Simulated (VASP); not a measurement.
# BiAs: what each functional gives, and what it costs, part 5 of 9

Wanted: bands and gap of BiAs from one functional after another. The cell is invented: it takes the structure of a Materials Project entry for AsP (space group 160 there), with some of its atoms replaced by other elements, volume scaled by an estimate. It may not be a known or stable phase. LASPH is on for some levels and off for others; the table marks which.

VASP 6.6.1, plane waves and PAW; the level of theory is named at each step.

Still holding for the runs below: Spin-orbit coupling is off here; with elements this heavy it splits and shifts levels by tenths of an eV or more.

So far, least gap on mesh and path (eV): step 4 (bands, level PBE, k 4×4×4) 0.0801; step 5 (bands, level LDA, k 4×4×4) 0.0302; step 7 (bands, level r2SCAN, k 4×4×4) 0.216; step 8 (bands, level TB-mBJ, k 4×4×4) 0.260; step 10 (bands, level HSE06, k 4×4×4) 0.252. The relaxed cell has a = 4.253, c = 11.048 Å (conventional setting).

**11. Bands with RPBE, k 4×4×4**

This step: RPBE; plane waves and PAW (Bi_d, As); invented cell (VASP 6.6.1).

RPBE by itself binds more weakly than PBE and expands cells.

File INCAR:

```
SYSTEM = BiAs
PREC = Accurate
ENCUT = 400
EDIFF = 1E-06
NELM = 100
ISMEAR = 0
SIGMA = 0.02
LREAL = .FALSE.
ALGO = Normal
GGA = RP
NBANDS = 22
LORBIT = 11
LWAVE = .FALSE.
LCHARG = .FALSE.
KPAR = 4
```

File POSCAR:

```
BiAs
1.0
    2.1264006924      1.2276782936      3.6825905750
   -2.1264006924      1.2276782936      3.6825905750
    0.0000000000     -2.4553565871      3.6825905750
Bi As
1 1
Direct
    0.2317986543      0.2317986543      0.2317986543
    0.7682013457      0.7682013457      0.7682013457
```

File KPOINTS:

```
Automatic mesh
0
Gamma
4 4 4
0 0 0
```

File KPOINTS_OPT:

```
Line mode
16
Line-mode
Reciprocal
  0.00000000   0.00000000   0.00000000 GAMMA
  0.50000000   0.00000000   0.00000000 L

  0.50000000   0.00000000   0.00000000 L
  0.50000000   0.24075861  -0.24075861 B1

  0.75924139   0.50000000   0.24075861 B
  0.50000000   0.50000000   0.50000000 Z

  0.50000000   0.50000000   0.50000000 Z
  0.00000000   0.00000000   0.00000000 GAMMA

  0.00000000   0.00000000   0.00000000 GAMMA
  0.37037930   0.00000000  -0.37037930 X

  0.62962070   0.37037930   0.00000000 Q
  0.50000000   0.50000000   0.00000000 F

  0.50000000   0.50000000   0.00000000 F
  0.62962070   0.62962070   0.24075861 P1

  0.62962070   0.62962070   0.24075861 P1
  0.50000000   0.50000000   0.50000000 Z

  0.50000000   0.00000000   0.00000000 L
  0.75924139   0.37037930   0.37037930 P
```

The projector-augmented-wave data sets are Bi_d and As (PBE family, release 64).

Run with:

```sh
$ mpirun -np 4 vasp_std
```

Numbers of over 12 decimals in the logs are rounded to 6 here.

Output:

```text
[... set-up lines as in an earlier step ...]
 entering main loop
       N       E                     dE             d eps       ncg     rms          rms(c)
DAV:   1     0.163290827569E+03    0.16329E+03   -0.83501E+03   584   0.811E+02
DAV:   2     0.550394648044E+01   -0.15779E+03   -0.15065E+03   592   0.268E+02
DAV:   3    -0.772633502190E+01   -0.13230E+02   -0.13153E+02   686   0.775E+01
DAV:   4    -0.806737052888E+01   -0.34104E+00   -0.34087E+00   680   0.134E+01
[...]
DAV:  11    -0.793782344423E+01   -0.12891E-04   -0.40265E-05   696   0.333E-02    0.119E-02
DAV:  12    -0.793782462456E+01   -0.11803E-05   -0.73618E-06   668   0.135E-02    0.331E-03
DAV:  13    -0.793782451142E+01    0.11315E-06   -0.52246E-07   586   0.307E-03
   1 F= -.79378245E+01 E0= -.79378245E+01  d E =-.139312E-14
 Start KPOINTS_OPT (optional k-point list driver)
k-point batch [1-13\144]
       N       E                     dE             ncg
DAV:   1     0.692070724118E+02   -0.25993E+04      572
DAV:   2    -0.196764902108E+04   -0.20369E+04      632
DAV:   3    -0.213666262251E+04   -0.16901E+03      674
DAV:   4    -0.214070792601E+04   -0.40453E+01      704
DAV:   5    -0.214085131318E+04   -0.14339E+00      778
DAV:   6    -0.214085852620E+04   -0.72130E-02      786
DAV:   7    -0.214085860161E+04   -0.75411E-04      822
DAV:   8    -0.214085860248E+04   -0.86234E-06      538
[...]
k-point batch [144-144\144]
       N       E                     dE             ncg
DAV:   1     0.664121584085E+04   -0.55465E+03       44
DAV:   2     0.648811901331E+04   -0.15310E+03       52
DAV:   3     0.647542607421E+04   -0.12693E+02       50
DAV:   4     0.647510546531E+04   -0.32061E+00       56
DAV:   5     0.647509523354E+04   -0.10232E-01       56
DAV:   6     0.647509452343E+04   -0.71011E-03       72
DAV:   7     0.647509452037E+04   -0.30578E-05       50
DAV:   8     0.647509452033E+04   -0.38932E-07       40
```

Elapsed: 51 s, on 4 MPI ranks of Intel Xeon Platinum 8488C (Sapphire Rapids), shared host; peak memory 0.66 GiB.

From OUTCAR (step 11):

```text
  Total        0.4714258      0.4714260      0.3982205      0.0000000      0.0000000      0.0000000
  in kB       13.0945196     13.0945256     11.0611387      0.0000000      0.0000000      0.0000000
  external PRESSURE =      12.4167280 kB  Pullay stress =       0.0000000 kB

 POSITION                                       TOTAL-FORCE (eV/Angst)
 -----------------------------------------------------------------------------------
      0.00000      0.00000      2.56086         0.000000     -0.000000     -0.145179
      0.00000      0.00000      8.48691         0.000000      0.000000      0.145179
 -----------------------------------------------------------------------------------
    total drift:                                0.000000     -0.000002     -0.000077

  FREE ENERGIE OF THE ION-ELECTRON SYSTEM (eV)
  ---------------------------------------------------
  free  energy   TOTEN  =        -7.9378245114 eV

  energy  without entropy=       -7.9378245114  energy(sigma->0) =       -7.93782451

[... 2 parts as in an earlier step ...]

[... 1 further part left out ...]
[key lines of the parts left out:]
E-fermi :   5.6031
```

Electronic bands along the path, in eV, zero at the valence-band top; v1 is the highest filled band, c1 the lowest empty one:

```csv
point,v4,v3,v2,v1,c1,c2,c3,c4
Γ,-6.49,-1.39,-1.30,-1.30,2.76,3.47,3.47,6.46
0.53 of the way,-8.19,-1.42,-1.38,-0.83,1.42,2.03,2.22,6.11
L,-10.23,-1.40,-1.35,-0.10,0.11,0.96,1.41,8.41
0.53 of the way,-10.18,-3.69,-2.55,-0.99,1.09,3.43,4.21,7.02
B1,-9.80,-4.30,-4.17,-0.41,1.28,5.13,5.18,7.10
jump to B,-9.80,-4.30,-4.17,-0.41,1.28,5.13,5.18,7.10
0.47 of the way,-9.41,-3.73,-2.85,-0.09,0.86,3.85,4.38,6.90
Z,-9.49,-0.82,-0.82,-0.69,1.00,1.00,1.21,7.80
0.53 of the way,-7.78,-1.16,-1.16,-0.95,1.98,2.25,2.25,6.02
Γ,-6.49,-1.39,-1.30,-1.30,2.76,3.47,3.47,6.46
0.53 of the way,-8.59,-2.92,-0.91,-0.61,0.95,1.34,4.01,5.83
X,-9.86,-4.62,-2.51,-2.47,3.22,3.62,5.39,5.93
jump to Q,-9.86,-4.62,-2.51,-2.47,3.22,3.62,5.39,5.93
0.47 of the way,-9.25,-4.82,-2.89,-2.88,3.05,4.74,5.42,6.52
F,-8.96,-4.87,-3.05,-3.05,2.55,5.41,6.08,6.81
0.53 of the way,-9.16,-4.83,-2.92,-2.80,2.79,4.85,5.69,6.57
P1,-9.49,-4.66,-2.60,-2.29,2.96,3.86,5.52,6.05
0.53 of the way,-9.42,-3.28,-1.68,-1.03,1.80,2.19,3.91,6.87
Z,-9.49,-0.82,-0.82,-0.69,1.00,1.00,1.21,7.80
jump to L,-10.23,-1.40,-1.35,-0.10,0.11,0.96,1.41,8.41
0.53 of the way,-10.00,-3.39,-2.00,-1.48,1.85,2.44,3.75,6.57
P,-9.49,-4.66,-2.60,-2.29,2.96,3.86,5.52,6.05
```

Of the projections kept (Bi, As), the largest for each band there; the rest of the weight can lie on other orbitals:

```csv
point,v4,v3,v2,v1,c1,c2,c3,c4
Γ,As 0.51,As 0.59,As 0.59,As 0.59,Bi 0.68,Bi 0.69,Bi 0.69,Bi 0.60
L,As 0.65,As 0.57,As 0.58,As 0.67,Bi 0.71,Bi 0.68,Bi 0.67,As 0.68
B1,As 0.68,Bi 0.54,Bi 0.54,As 0.62,Bi 0.69,As 0.66,As 0.62,Bi 0.72
B,As 0.68,Bi 0.54,Bi 0.54,As 0.62,Bi 0.69,As 0.66,As 0.62,Bi 0.72
Z,As 0.53,As 0.65,As 0.65,Bi 0.51,Bi 0.76,Bi 0.76,Bi 0.50,As 0.55
Γ,As 0.51,As 0.59,As 0.59,As 0.59,Bi 0.68,Bi 0.69,Bi 0.69,Bi 0.60
```

The electronic bands as a text plot (rows in eV, shown from -8.0 to 6.1 only; labels by their first letter):

```
    5.8 | ++++                    ++   ++ ++  ++ ++++ ++       ++
    5.2 |            ++++                +   + +++++ + +       +
    4.6 |            +  +++                 +   +   +
    4.1 |           +     +               ++   +     +  +
    3.5 |++        ++      +        ++++++     ++     +  +    + +
    2.9 |+++      +        +       +++++      +  + +++++       ++
    2.3 |  +++     +        +    +++   ++    +    +     + +  +++
    1.7 |   +++++++         ++  ++       ++ +            +  +++
    1.1 |     +++++++++++++  +++         +++              ++++
    0.5 |      +           +++                            + +
   -0.1 |       ++      *****                             *
   -0.6 |   ****     ***     *****       ***             * **
   -1.2 |************       **  *********  **           *** ***
   -1.8 |          *        *          **   **        *** * ****
   -2.4 |         * *      *             **   **     ***     * **
   -3.0 |          *      **               *    *****    *
   -3.6 |           ***  **                 *           *     *
   -4.2 |            *****                   **        *       *
   -4.8 |                                      ********         *
   -5.4 |
   -5.9 |
   -6.5 |**                         ***
   -7.1 |  *                       *   **
   -7.7 |   *                     *      *
         Γ      L     B|B     Z      Γ        X|Q F  P    Z|L   P
```

The gap is 0.11 eV, indirect. Against PBE that is +0.03 eV; the cost is about the same.

**12. Bands with BLYP, k 4×4×4**

This step: BLYP; plane waves and PAW (Bi_d, As); invented cell (VASP 6.6.1).

BLYP comes from molecular chemistry and underbinds dense solids.

Edit INCAR of step 11 so:

```diff
@@ -9,3 +9,7 @@
 ALGO = Normal
-GGA = RP
+GGA = B5
+ALDAX = 1
+AGGAX = 1
+AGGAC = 1
+ALDAC = 0
 NBANDS = 22
```

POSCAR is that of step 11.

KPOINTS is that of step 11.

KPOINTS_OPT is that of step 11.

Run with:

```sh
$ mpirun -np 4 vasp_std
```

Output:

```text
[banner, memory and clock lines left out]
running    4 mpi-ranks, on    1 nodes
[...]
[... a notice as in an earlier step ...]

 LDA part: xc-table for (Slater(with rela. corr.)+VWN5), standard interpolation
 POSCAR, INCAR and KPOINTS ok, starting setup
[...]
entering main loop
       N       E                     dE             d eps       ncg     rms          rms(c)
DAV:   1     0.165042351274E+03    0.16504E+03   -0.83606E+03   578   0.810E+02
DAV:   2     0.612682902671E+01   -0.15892E+03   -0.15173E+03   592   0.265E+02
DAV:   3    -0.718169794303E+01   -0.13309E+02   -0.13229E+02   680   0.780E+01
DAV:   4    -0.752916157270E+01   -0.34746E+00   -0.34726E+00   686   0.135E+01
[...]
DAV:  10    -0.729184466940E+01   -0.28565E-04   -0.17003E-04   710   0.579E-02    0.235E-02
DAV:  11    -0.729185440337E+01   -0.97340E-05   -0.37995E-05   694   0.390E-02    0.591E-03
DAV:  12    -0.729185470678E+01   -0.30341E-06   -0.33742E-06   716   0.998E-03
   1 F= -.72918547E+01 E0= -.72918547E+01  d E =-.116034E-10
 Start KPOINTS_OPT (optional k-point list driver)
k-point batch [1-13\144]
       N       E                     dE             ncg
DAV:   1     0.194938846313E+03   -0.24736E+04      572
DAV:   2    -0.186115271038E+04   -0.20561E+04      626
DAV:   3    -0.203295349532E+04   -0.17180E+03      674
DAV:   4    -0.203716448615E+04   -0.42110E+01      698
DAV:   5    -0.203732075152E+04   -0.15627E+00      786
DAV:   6    -0.203732887972E+04   -0.81282E-02      794
DAV:   7    -0.203732896696E+04   -0.87242E-04      822
DAV:   8    -0.203732896790E+04   -0.94475E-06      554
[...]
k-point batch [144-144\144]
       N       E                     dE             ncg
DAV:   1     0.665077277795E+04   -0.54509E+03       44
DAV:   2     0.649656417559E+04   -0.15421E+03       52
DAV:   3     0.648369590751E+04   -0.12868E+02       50
DAV:   4     0.648336334506E+04   -0.33256E+00       56
DAV:   5     0.648335249331E+04   -0.10852E-01       56
DAV:   6     0.648335171998E+04   -0.77334E-03       72
DAV:   7     0.648335171649E+04   -0.34844E-05       56
DAV:   8     0.648335171645E+04   -0.43608E-07       40
```

Elapsed: 57 s, on 4 MPI ranks; peak memory 0.66 GiB; 3.2 min of CPU time.

OUTCAR, selected parts (step 12):

```text
  Total        1.4211465      1.4211472      1.3850037     -0.0000000      0.0000000      0.0000000
  in kB       39.4743568     39.4743749     38.4704405     -0.0000000      0.0000000      0.0000000
  external PRESSURE =      39.1397240 kB  Pullay stress =       0.0000000 kB

 POSITION                                       TOTAL-FORCE (eV/Angst)
 -----------------------------------------------------------------------------------
      0.00000      0.00000      2.56086         0.000000     -0.000000     -0.142234
      0.00000      0.00000      8.48691         0.000000      0.000000      0.142234
 -----------------------------------------------------------------------------------
    total drift:                                0.000000     -0.000002      0.000099

  FREE ENERGIE OF THE ION-ELECTRON SYSTEM (eV)
  ---------------------------------------------------
  free  energy   TOTEN  =        -7.2918547068 eV

  energy  without entropy=       -7.2918547068  energy(sigma->0) =       -7.29185471

[... 2 parts as in an earlier step ...]

[... 1 further part left out ...]
[key lines of the parts left out:]
E-fermi :   5.9751
```

At this level the cell is under a pressure of 3.9 GPa, so at these settings it is away from equilibrium.

Electronic bands along the path, in eV, zero at the valence-band top; v1 is the highest filled band, c1 the lowest empty one:

```csv
point,v4,v3,v2,v1,c1,c2,c3,c4
Γ,-6.67,-1.43,-1.35,-1.35,2.70,3.38,3.38,6.65
0.53 of the way,-8.32,-1.44,-1.41,-0.86,1.43,1.99,2.16,6.34
L,-10.32,-1.42,-1.37,-0.08,0.09,0.96,1.37,8.60
0.53 of the way,-10.28,-3.66,-2.54,-1.02,1.09,3.36,4.12,7.21
B1,-9.91,-4.26,-4.13,-0.45,1.23,5.13,5.19,7.16
jump to B,-9.91,-4.26,-4.13,-0.45,1.23,5.13,5.19,7.16
0.47 of the way,-9.52,-3.70,-2.83,-0.11,0.80,3.77,4.30,7.10
Z,-9.59,-0.84,-0.84,-0.69,0.95,0.95,1.20,8.00
0.53 of the way,-7.92,-1.19,-1.19,-0.98,1.95,2.19,2.19,6.28
Γ,-6.67,-1.43,-1.35,-1.35,2.70,3.38,3.38,6.65
0.53 of the way,-8.72,-2.91,-0.93,-0.65,0.93,1.31,3.96,6.05
X,-9.97,-4.57,-2.50,-2.48,3.17,3.52,5.59,5.83
jump to Q,-9.97,-4.57,-2.50,-2.48,3.17,3.52,5.59,5.83
0.47 of the way,-9.37,-4.77,-2.89,-2.88,3.15,4.62,5.47,6.38
F,-9.09,-4.82,-3.06,-3.05,2.73,5.26,6.04,6.64
0.53 of the way,-9.28,-4.78,-2.93,-2.80,2.91,4.72,5.71,6.42
P1,-9.60,-4.61,-2.61,-2.29,2.95,3.76,5.68,5.93
0.53 of the way,-9.52,-3.26,-1.69,-1.02,1.75,2.12,3.82,7.08
Z,-9.59,-0.84,-0.84,-0.69,0.95,0.95,1.20,8.00
jump to L,-10.32,-1.42,-1.37,-0.08,0.09,0.96,1.37,8.60
0.53 of the way,-10.09,-3.37,-2.01,-1.47,1.82,2.38,3.69,6.79
P,-9.60,-4.61,-2.61,-2.29,2.95,3.76,5.68,5.93
```

Of the projections kept (Bi, As), the largest for each band there; the rest of the weight can lie on other orbitals:

```csv
point,v4,v3,v2,v1,c1,c2,c3,c4
Γ,As 0.52,As 0.59,As 0.59,As 0.59,Bi 0.67,Bi 0.69,Bi 0.69,Bi 0.60
L,As 0.66,As 0.57,As 0.57,As 0.69,Bi 0.73,Bi 0.66,Bi 0.67,As 0.67
B1,As 0.68,Bi 0.54,Bi 0.54,As 0.61,Bi 0.68,As 0.63,As 0.60,Bi 0.72
B,As 0.68,Bi 0.54,Bi 0.54,As 0.61,Bi 0.68,As 0.63,As 0.60,Bi 0.72
Z,As 0.53,As 0.65,As 0.65,Bi 0.51,Bi 0.75,Bi 0.75,Bi 0.50,As 0.54
Γ,As 0.52,As 0.59,As 0.59,As 0.59,Bi 0.67,Bi 0.69,Bi 0.69,Bi 0.60
```

The electronic bands as a text plot (rows in eV, shown from -8.0 to 6.1 only; labels by their first letter):

```
    5.8 |  +                           ++++   ++ ++++++         +
    5.2 |            ++++                    + ++ ++   +
    4.6 |            +  ++                  +    +  +          +
    4.0 |           +     +               ++    +    +  +
    3.4 |+         ++      +        ++++++     ++     +  +    + +
    2.9 |+++      +        +       +++++      +  +++++++       ++
    2.3 | ++++     +        +     ++   ++    +          + +  +++
    1.7 |   ++++ ++         ++  ++       ++ +            +  +++
    1.1 |     ++++++++++++   +++         +++              ++++
    0.5 |      +          ++++                            + +
   -0.1 |       ++      *****                             *
   -0.7 |    ***     ***     *****       ***             * **
   -1.2 |************       **  *********  **           *** ***
   -1.8 |          *        *          **   **        *** * ****
   -2.4 |         * *      *             **   **     ***     * **
   -3.0 |          *      **               *    *****    *
   -3.6 |           *** ***                 *           *     *
   -4.2 |            *****                   **        *       *
   -4.8 |                                      ********         *
   -5.4 |
   -5.9 |
   -6.5 |*                          ***
   -7.1 | **                       *   **
   -7.7 |   *                     *
         Γ      L     B|B     Z      Γ        X|Q F  P    Z|L   P
```

The gap is 0.09 eV, indirect. Against PBE that is +0.01 eV; the cost is about the same.

(Part 5 of 9 ends here.)

[Lines on the potential files, build, host, timing and source positions are cut from VASP's logs without a mark.]

[Logs are printed without paths, hosts, clocks, repeated set-up lines and the standing remarks that a program may print on its own settings, such as how far it seeks lower states.]

[Hosts, paths, dates, database ids (printed as entryN), source tags and the programs' standing remarks are cut or masked in the printed files.]

[A measured line is paired with the nearest computed mode of its activity, which favours agreement.]

[In band tables of VASP the shares of atoms and orbitals are scaled to a sum of 1 inside the atoms' spheres.]
